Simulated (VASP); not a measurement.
YN (rock salt):

```
YN
1.0
    0.00000     2.44000     2.44000
    2.44000     0.00000     2.44000
    2.44000     2.44000     0.00000
Y N
1 1
Direct
  0.00000   0.00000   0.00000
  0.50000   0.50000   0.50000
```

The lowest empty band near X, direction across the valley's axis, from mBJ (TB09) with spin-orbit coupling in VASP (PAW); its two spin partners are averaged. The gap over the points computed is 1.09 eV, and the next band on that side lies 5.78 eV away at the edge.

Settings: 520 eV cut-off, 10×10×10 Γ-centred mesh, Gaussian smearing of 0.050 eV, potentials Y_sv N.

| distance from the edge in k (1/Å) | distance in energy (meV) |
|---|---|
| 0.018 | 5.8 |
| 0.025 | 11.2 |
| 0.035 | 21.9 |
| 0.050 | 44.3 |
| 0.070 | 85.4 |

Question: Fit E(1 + αE) = ħ²k²/2m* (ħ²/2m0 = 3.810 eV Å²) and predict the row at 0.095 1/Å.

Answer: Least squares on the energies gives the electron mass m* = 0.211 m0 and α = 0.41 per eV, and so 153.2 meV. The run gave 153.1 meV, -0.1 meV from the fit.

Left out are points under 3 meV from the edge, since the levels carry 0.1 meV, and points farther than half the way to the next band.

The compound is YN in the rock salt structure. The cell was not relaxed at this level.
